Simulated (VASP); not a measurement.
# Band-edge properties of Ca2C (Fm-3m)

Wanted: where the band edges of Ca2C lie, how heavy the carriers are and how strain moves the gap. The cell is generated by rule, not measured, and may not be a known phase.

Method: LDA; plane waves and PAW (C, Ca_sv), in the first sound run; inputs show where later runs differ, in VASP 6.6.1.

Report form: the programs' logs are mostly left out.

The structure was built from a prototype and need not be the compound's stable phase.

### 1. Starting point

The structure is cubic, space group Fm-3m (No. 225). Conventional cell: a = 5.875 Å, b = 5.875 Å, c = 5.875 Å, α = 90.00°, β = 90.00°, γ = 90.00°. C has 8 Ca at 2.54 Å nearest. Nearest to Ca lie 4 C at 2.54 Å. Farther neighbours are not listed.

As a file:

```xyz
3
Lattice="0.0000 2.9377 2.9377 2.9377 0.0000 2.9377 2.9377 2.9377 0.0000" Properties=species:S:1:pos:R:3 pbc="T T T"
C     0.0000    0.0000    0.0000
Ca    1.4688    1.4688    1.4688
Ca    4.4065    4.4065    4.4065
```

### 2. Relaxation of the atoms

The cell is kept as given; the atoms are relaxed first, so that no residual force shifts the band edges.

INCAR reads:

```
SYSTEM = Ca2C
PREC = Accurate
ENCUT = 520
EDIFF = 1E-06
NELM = 100
ISMEAR = 0
SIGMA = 0.02
LREAL = .FALSE.
ALGO = Normal
GGA = CA
NBANDS = 18
LORBIT = 11
LWAVE = .FALSE.
LCHARG = .FALSE.
KPAR = 4
IBRION = 2
NSW = 40
ISIF = 2
EDIFFG = -0.005
```

POSCAR reads:

```
Ca2C
1.0
    0.0000000000      2.9376700000      2.9376700000
    2.9376700000      0.0000000000      2.9376700000
    2.9376700000      2.9376700000      0.0000000000
C Ca
1 2
Direct
    0.0000000000      0.0000000000      0.0000000000
    0.2500000000      0.2500000000      0.2500000000
    0.7500000000      0.7500000000      0.7500000000
```

KPOINTS reads:

```
Automatic mesh
0
Gamma
8 8 8
0 0 0
```

Potentials, in the order of the species: C and Ca_sv (LDA family, release 64).

Run with:

```console
$ mpirun -np 4 vasp_std
```

Wall time 8.4 s (4 MPI ranks of AMD EPYC 7R43, shared host); peak memory 0.54 GiB; 31 s of CPU time.

The run keeps the 48 symmetry operations of its start, so it cannot find a distortion of lower symmetry.

The forces vanish from the start, and no atom moves.

Numbers from this step:

```yaml
scf_cycles: 13
electrons: 24
bands: 18
irreducible_k_points: 29
symmetry_operations: 48
free_energy_toten: -13.62 eV
energy_at_zero_smearing: -13.62 eV
fermi_energy: 4.285 eV
pressure: 9.925 GPa
metallic: yes
```

### 3. Bands on a dense mesh

A dense even mesh and a path are solved together, since either alone can miss a band edge.

INCAR: that of step 2 with these lines changed.

```diff
@@ -10,3 +10,3 @@
 GGA = CA
-NBANDS = 18
+NBANDS = 25
 LORBIT = 11
@@ -15,5 +15,2 @@
 KPAR = 4
-IBRION = 2
-NSW = 40
 ISIF = 2
-EDIFFG = -0.005
```

POSCAR is that of step 2.

KPOINTS reads:

```
Automatic mesh
0
Gamma
12 12 12
0 0 0
```

KPOINTS_OPT reads:

```
Line mode
24
Line-mode
Reciprocal
  0.00000000   0.00000000   0.00000000 GAMMA
  0.50000000   0.00000000   0.50000000 X

  0.50000000   0.00000000   0.50000000 X
  0.50000000   0.25000000   0.75000000 W

  0.50000000   0.25000000   0.75000000 W
  0.37500000   0.37500000   0.75000000 K

  0.37500000   0.37500000   0.75000000 K
  0.00000000   0.00000000   0.00000000 GAMMA

  0.00000000   0.00000000   0.00000000 GAMMA
  0.50000000   0.50000000   0.50000000 L

  0.50000000   0.50000000   0.50000000 L
  0.62500000   0.25000000   0.62500000 U

  0.62500000   0.25000000   0.62500000 U
  0.50000000   0.25000000   0.75000000 W

  0.50000000   0.25000000   0.75000000 W
  0.50000000   0.50000000   0.50000000 L

  0.50000000   0.50000000   0.50000000 L
  0.37500000   0.37500000   0.75000000 K

  0.62500000   0.25000000   0.62500000 U
  0.50000000   0.00000000   0.50000000 X
```

Run with:

```console
$ mpirun -np 4 vasp_std
```

Wall time 59 s (4 MPI ranks); peak memory 0.88 GiB.

Numbers from this step:

```
bands                : 25
irreducible k-points : 72
Fermi energy         : 4.282 eV
```

Electronic bands along the path, in eV, zero at the Fermi level; # counts the bands kept:

| point | #1 | #2 | #3 | #4 | #5 | #6 | #7 | #8 |
| --- | --- | --- | --- | --- | --- | --- | --- | --- |
| Γ | -8.68 | -1.69 | -1.69 | -1.69 | 1.41 | 1.47 | 1.47 | 6.53 |
| 0.52 of the way | -8.09 | -2.58 | -0.81 | -0.81 | 1.45 | 1.96 | 4.21 | 4.60 |
| X | -7.68 | -2.33 | -0.05 | 0.01 | 0.01 | 2.48 | 2.51 | 5.13 |
| 0.48 of the way | -7.66 | -2.05 | -0.38 | -0.04 | 0.03 | 2.70 | 2.74 | 4.84 |
| W | -7.64 | -1.26 | -1.26 | -0.05 | 0.09 | 3.03 | 3.03 | 4.54 |
| 0.48 of the way | -7.65 | -1.61 | -0.92 | -0.11 | 0.16 | 2.99 | 3.02 | 4.35 |
| K | -7.66 | -1.76 | -0.74 | -0.21 | 0.24 | 2.96 | 3.01 | 4.31 |
| 0.48 of the way | -8.04 | -2.17 | -1.10 | -0.95 | 1.75 | 2.41 | 3.25 | 5.25 |
| Γ | -8.68 | -1.69 | -1.69 | -1.69 | 1.41 | 1.47 | 1.47 | 6.53 |
| 0.48 of the way | -8.26 | -2.16 | -1.28 | -1.28 | 1.96 | 1.96 | 3.08 | 4.85 |
| L | -7.81 | -2.05 | -0.70 | -0.70 | 2.70 | 3.03 | 3.03 | 4.73 |
| 0.48 of the way | -7.75 | -1.81 | -0.91 | -0.54 | 1.28 | 3.24 | 3.54 | 3.99 |
| U | -7.66 | -1.76 | -0.74 | -0.21 | 0.24 | 2.96 | 3.01 | 4.31 |
| 0.52 of the way | -7.65 | -1.61 | -0.92 | -0.11 | 0.16 | 2.99 | 3.02 | 4.35 |
| W | -7.64 | -1.26 | -1.26 | -0.05 | 0.09 | 3.03 | 3.03 | 4.54 |
| 0.52 of the way | -7.73 | -1.74 | -0.98 | -0.47 | 1.07 | 3.27 | 3.54 | 3.72 |
| L | -7.81 | -2.05 | -0.70 | -0.70 | 2.70 | 3.03 | 3.03 | 4.73 |
| 0.48 of the way | -7.75 | -1.81 | -0.91 | -0.54 | 1.28 | 3.24 | 3.54 | 3.99 |
| K | -7.66 | -1.76 | -0.74 | -0.21 | 0.24 | 2.96 | 3.01 | 4.31 |
| jump to U | -7.66 | -1.76 | -0.74 | -0.21 | 0.24 | 2.96 | 3.01 | 4.31 |
| 0.48 of the way | -7.67 | -2.16 | -0.22 | -0.05 | 0.02 | 2.62 | 2.67 | 4.87 |
| X | -7.68 | -2.33 | -0.05 | 0.01 | 0.01 | 2.48 | 2.51 | 5.13 |

Of the projections kept (C, Ca), the largest for each band there; the rest of the weight can lie on other orbitals:

```csv
point,#1,#2,#3,#4,#5,#6,#7,#8
Γ,C 0.84,Ca 0.54,Ca 0.54,Ca 0.54,C 0.62,Ca 1.00,Ca 1.00,Ca 0.56
X,C 0.82,Ca 0.53,Ca 0.98,C 0.71,C 0.71,Ca 1.00,Ca 1.00,Ca 1.00
W,C 0.82,C 0.55,C 0.54,C 0.71,Ca 0.88,Ca 0.95,Ca 0.95,Ca 0.96
K,C 0.82,C 0.51,C 0.58,C 0.66,Ca 0.87,Ca 0.92,Ca 1.00,Ca 1.00
Γ,C 0.84,Ca 0.54,Ca 0.54,Ca 0.54,C 0.62,Ca 1.00,Ca 1.00,Ca 0.56
L,C 0.82,Ca 0.53,C 0.58,C 0.58,Ca 0.66,Ca 1.00,Ca 1.00,Ca 0.99
```

At 9.9 GPa the cell is away from the equilibrium volume of this level: left free, it would expand.

### 4. Bands with spin-orbit coupling

This step: LDA, spin-orbit coupling; plane waves and PAW (C, Ca_sv); invented cell (VASP 6.6.1).

Spin-orbit coupling can split and shift the band edges, more so for heavy elements, so the bands are solved again with spinors.

INCAR: that of step 3 with these lines changed.

```diff
@@ -10,3 +10,8 @@
 GGA = CA
-NBANDS = 25
+LNONCOLLINEAR = .TRUE.
+MAGMOM = 0 0 0 0 0 0 0 0 0
+NBANDS = 36
+GGA_COMPAT = .FALSE.
+LASPH = .TRUE.
+LSORBIT = .TRUE.
 LORBIT = 11
```

POSCAR is that of step 3.

KPOINTS reads:

```
Automatic mesh
0
Gamma
8 8 8
0 0 0
```

KPOINTS_OPT: that of step 3 with these lines changed.

```diff
@@ -1,3 +1,3 @@
 Line mode
-24
+16
 Line-mode
```

Run with:

```console
$ mpirun -np 4 vasp_ncl
```

The job ended after 2.5 min (4 MPI ranks; peak memory 1.3 GiB).

LASPH is on here and off in scalar runs of this session, so a comparison with those holds both changes.

Numbers from this step:

| Property | Result |
| --- | --- |
| SCF cycles | 14 |
| bands | 36 |
| irreducible k-points | 29 |
| free energy (TOTEN) | -13.63 eV |
| energy at zero smearing | -13.63 eV |
| Fermi energy | 4.284 eV |
| pressure | 9.924 GPa |

The spin moment in the PAW sphere vanishes on all atoms.

On-site spin-orbit energy by atom:

```
atom  on-site spin-orbit energy (eV)
  C1                          0.0000
 Ca2                         -0.0064
 Ca3                         -0.0064
```

Electronic bands along the path, in eV, zero at the Fermi level; # counts the bands kept:

| point | #3 | #4 | #5 | #6 | #7 | #8 | #9 | #10 |
| --- | --- | --- | --- | --- | --- | --- | --- | --- |
| Γ | -1.70 | -1.70 | -1.70 | -1.70 | -1.70 | -1.70 | 1.41 | 1.41 |
| 0.53 of the way | -2.59 | -2.59 | -0.80 | -0.80 | -0.78 | -0.78 | 1.42 | 1.42 |
| X | -2.34 | -2.34 | -0.05 | -0.05 | -0.01 | -0.01 | 0.01 | 0.01 |
| 0.47 of the way | -2.07 | -2.07 | -0.37 | -0.37 | -0.04 | -0.04 | 0.03 | 0.03 |
| W | -1.27 | -1.27 | -1.27 | -1.27 | -0.06 | -0.06 | 0.09 | 0.09 |
| 0.47 of the way | -1.61 | -1.61 | -0.93 | -0.93 | -0.12 | -0.12 | 0.16 | 0.16 |
| K | -1.76 | -1.76 | -0.74 | -0.74 | -0.22 | -0.22 | 0.23 | 0.23 |
| 0.53 of the way | -2.21 | -2.21 | -1.22 | -1.22 | -1.04 | -1.04 | 1.79 | 1.79 |
| Γ | -1.70 | -1.70 | -1.70 | -1.70 | -1.70 | -1.70 | 1.41 | 1.41 |
| 0.47 of the way | -2.16 | -2.16 | -1.31 | -1.31 | -1.30 | -1.30 | 1.93 | 1.93 |
| L | -2.06 | -2.06 | -0.72 | -0.72 | -0.70 | -0.70 | 2.70 | 2.70 |
| 0.53 of the way | -1.77 | -1.77 | -0.95 | -0.95 | -0.51 | -0.51 | 1.12 | 1.12 |
| U | -1.76 | -1.76 | -0.74 | -0.74 | -0.22 | -0.22 | 0.23 | 0.23 |
| 0.47 of the way | -1.65 | -1.65 | -0.89 | -0.89 | -0.13 | -0.13 | 0.17 | 0.17 |
| W | -1.27 | -1.27 | -1.27 | -1.27 | -0.06 | -0.06 | 0.09 | 0.09 |
| 0.53 of the way | -1.75 | -1.75 | -0.98 | -0.98 | -0.49 | -0.49 | 1.10 | 1.10 |
| L | -2.06 | -2.06 | -0.72 | -0.72 | -0.70 | -0.70 | 2.70 | 2.70 |
| 0.47 of the way | -1.83 | -1.83 | -0.91 | -0.91 | -0.55 | -0.55 | 1.31 | 1.31 |
| K | -1.76 | -1.76 | -0.74 | -0.74 | -0.22 | -0.22 | 0.23 | 0.23 |
| jump to U | -1.76 | -1.76 | -0.74 | -0.74 | -0.22 | -0.22 | 0.23 | 0.23 |
| 0.53 of the way | -2.20 | -2.20 | -0.19 | -0.19 | -0.04 | -0.04 | 0.00 | 0.00 |
| X | -2.34 | -2.34 | -0.05 | -0.05 | -0.01 | -0.01 | 0.01 | 0.01 |

Of the projections kept (C, Ca), the largest for each band there; the rest of the weight can lie on other orbitals:

```csv
point,#3,#4,#5,#6,#7,#8,#9,#10
Γ,Ca 0.54,Ca 0.54,Ca 0.54,Ca 0.54,Ca 0.54,Ca 0.54,C 0.62,C 0.62
X,Ca 0.53,Ca 0.53,Ca 0.98,Ca 0.98,C 0.71,C 0.71,C 0.71,C 0.71
W,C 0.55,C 0.55,C 0.55,C 0.55,C 0.71,C 0.71,Ca 0.89,Ca 0.89
K,C 0.51,C 0.51,C 0.58,C 0.58,C 0.66,C 0.66,Ca 0.87,Ca 0.87
Γ,Ca 0.54,Ca 0.54,Ca 0.54,Ca 0.54,Ca 0.54,Ca 0.54,C 0.62,C 0.62
L,Ca 0.53,Ca 0.53,C 0.58,C 0.58,C 0.58,C 0.58,Ca 0.66,Ca 0.66
```

### 5. Orbitals for bands with HSE06

This step: PBE; plane waves and PAW (C, Ca_sv); invented cell (VASP 6.6.1).

The hybrid starts from PBE orbitals, which saves many expensive cycles.

INCAR reads:

```
SYSTEM = Ca2C
PREC = Accurate
ENCUT = 520
EDIFF = 1E-05
NELM = 100
ISMEAR = 0
SIGMA = 0.02
LREAL = .FALSE.
ALGO = Normal
GGA = PE
NBANDS = 18
LORBIT = 11
LWAVE = .TRUE.
LCHARG = .FALSE.
KPAR = 4
```

POSCAR is that of step 4.

KPOINTS reads:

```
Automatic mesh
0
Gamma
4 4 4
0 0 0
```

Run with:

```console
$ mpirun -np 4 vasp_std
```

Wall time 4.4 s (4 MPI ranks); peak memory 0.59 GiB; 15 s of CPU time.

The k-mesh is coarse for a metal. The PAW data sets were made with LDA, a small mismatch for this functional.

Numbers from this step:

```yaml
scf_cycles: 13
bands: 18
irreducible_k_points: 8
free_energy_toten: -11.50 eV
energy_at_zero_smearing: -11.50 eV
fermi_energy: 4.554 eV
pressure: 16.14 GPa
```

### 6. Bands with HSE06

This step: HSE06; plane waves and PAW (C, Ca_sv); invented cell (VASP 6.6.1).

A quarter of screened exact exchange corrects much of the semilocal gap error; its cost forces a coarser mesh.

INCAR reads:

```
SYSTEM = Ca2C
PREC = Accurate
ENCUT = 520
EDIFF = 1E-06
NELM = 100
ISMEAR = 0
SIGMA = 0.02
LREAL = .FALSE.
ALGO = Normal
LHFCALC = .TRUE.
AEXX = 0.25
GGA = PE
HFSCREEN = 0.2
LASPH = .TRUE.
NBANDS = 18
PRECFOCK = Fast
LORBIT = 11
LWAVE = .FALSE.
LCHARG = .FALSE.
KPAR = 4
ISIF = 2
```

POSCAR is that of step 5.

KPOINTS is that of step 5.

KPOINTS_OPT: that of step 4 with these lines changed.

```diff
@@ -1,3 +1,3 @@
 Line mode
-16
+8
 Line-mode
```

The WAVECAR or CHGCAR of an earlier step is read.

Run with:

```console
$ mpirun -np 4 vasp_std
```

Elapsed: 16 min, on 4 MPI ranks; peak memory 1.1 GiB; 65 min of CPU time.

The k-mesh is coarse for exact exchange; levels may shift by about 0.1 eV on a finer one.

Numbers from this step:

```yaml
scf_cycles: 9
free_energy_toten: -12.57 eV
fermi_energy: 4.329 eV
pressure: 16.59 GPa
metallic: no
least_gap_on_mesh_and_path: 0.6206 eV
least_direct_gap_on_mesh_and_path: 0.6208 eV
valence_top_at_k: 0.5, 0.5, 0
conduction_bottom_at_k: 0.5, 0, 0.5
least_direct_gap_at_k: 0.5, 0.5, 0
```

Electronic bands along the path, in eV, zero at the valence-band top; v1 is the highest filled band, c1 the lowest empty one:

| point | v4 | v3 | v2 | v1 | c1 | c2 | c3 | c4 |
| --- | --- | --- | --- | --- | --- | --- | --- | --- |
| Γ | -9.99 | -1.73 | -1.73 | -1.73 | 2.06 | 2.85 | 2.85 | 8.09 |
| 0.57 of the way | -9.25 | -2.74 | -0.70 | -0.70 | 2.22 | 3.52 | 5.67 | 5.70 |
| X | -8.87 | -2.47 | 0.00 | 0.00 | 0.62 | 3.88 | 4.05 | 6.60 |
| 0.43 of the way | -8.86 | -2.23 | -0.33 | -0.06 | 0.73 | 4.07 | 4.23 | 6.30 |
| W | -8.85 | -1.33 | -1.33 | -0.13 | 0.88 | 4.50 | 4.50 | 5.87 |
| 0.43 of the way | -8.86 | -1.68 | -1.00 | -0.15 | 0.94 | 4.41 | 4.56 | 5.72 |
| K | -8.87 | -1.87 | -0.82 | -0.20 | 1.02 | 4.34 | 4.59 | 5.64 |
| 0.57 of the way | -9.46 | -2.34 | -1.29 | -1.14 | 3.06 | 3.44 | 4.25 | 6.17 |
| Γ | -9.99 | -1.73 | -1.73 | -1.73 | 2.06 | 2.85 | 2.85 | 8.09 |
| 0.43 of the way | -9.61 | -2.25 | -1.38 | -1.38 | 3.23 | 3.23 | 3.69 | 6.36 |
| L | -9.04 | -2.30 | -0.71 | -0.71 | 3.82 | 4.30 | 4.30 | 6.23 |
| 0.43 of the way | -8.98 | -2.06 | -0.91 | -0.57 | 2.40 | 4.53 | 5.07 | 5.60 |
| U | -8.87 | -1.87 | -0.82 | -0.20 | 1.02 | 4.34 | 4.59 | 5.64 |
| 0.57 of the way | -8.86 | -1.68 | -1.00 | -0.15 | 0.94 | 4.41 | 4.56 | 5.72 |
| W | -8.85 | -1.33 | -1.33 | -0.13 | 0.88 | 4.50 | 4.50 | 5.87 |
| 0.57 of the way | -8.97 | -1.98 | -0.97 | -0.51 | 2.17 | 4.60 | 5.11 | 5.20 |
| L | -9.04 | -2.30 | -0.71 | -0.71 | 3.82 | 4.30 | 4.30 | 6.26 |
| 0.43 of the way | -8.98 | -2.06 | -0.91 | -0.57 | 2.40 | 4.53 | 5.07 | 5.60 |
| K | -8.87 | -1.87 | -0.82 | -0.20 | 1.02 | 4.34 | 4.59 | 5.64 |
| jump to U | -8.87 | -1.87 | -0.82 | -0.20 | 1.02 | 4.34 | 4.59 | 5.64 |
| 0.57 of the way | -8.87 | -2.35 | -0.17 | -0.04 | 0.69 | 3.98 | 4.15 | 6.39 |
| X | -8.87 | -2.47 | 0.00 | 0.00 | 0.62 | 3.88 | 4.05 | 6.60 |

Of the projections kept (C, Ca), the largest for each band there; the rest of the weight can lie on other orbitals:

```
point      v4       v3       v2       v1       c1       c2       c3       c4
    Γ  C 0.85  Ca 0.51  Ca 0.51  Ca 0.51   C 0.63  Ca 1.00  Ca 1.00  Ca 0.58
    X  C 0.83   C 0.51   C 0.71   C 0.71  Ca 0.99  Ca 1.00  Ca 1.00  Ca 1.00
    W  C 0.83   C 0.58   C 0.58   C 0.71  Ca 0.89  Ca 0.96  Ca 0.96  Ca 0.97
    K  C 0.83   C 0.54   C 0.62   C 0.67  Ca 0.88  Ca 0.93  Ca 1.00  Ca 1.00
    Γ  C 0.85  Ca 0.51  Ca 0.51  Ca 0.51   C 0.63  Ca 1.00  Ca 1.00  Ca 0.58
    L  C 0.83   C 0.50   C 0.60   C 0.60  Ca 0.64  Ca 1.00  Ca 1.00  Ca 0.95
```

At this level the gap is 0.62 eV.

### 7. Outcome

```yaml
gap_lda: none
gap_with_spin_orbit_coupling: none
gap_hse06_without_spin_orbit_coupling: 0.621 eV
```

**Reading.** At this level the bands overlap or touch. HSE06, on a coarser mesh, gives 0.62 eV, a gap that the semilocal functional misses. Masses were not obtained, since there is no gap at this level. The strain response was not obtained, since there is no gap at this level.

[Lines on the potential files, build, host, timing and source positions are cut from VASP's logs without a mark.]

[Logs are printed without paths, hosts, clocks, repeated set-up lines and the standing remarks that a program may print on its own settings, such as how far it seeks lower states.]

[Hosts, paths, dates, database ids (printed as entryN), source tags and the programs' standing remarks are cut or masked in the printed files.]

[In band tables of VASP the shares of atoms and orbitals are scaled to a sum of 1 inside the atoms' spheres.]
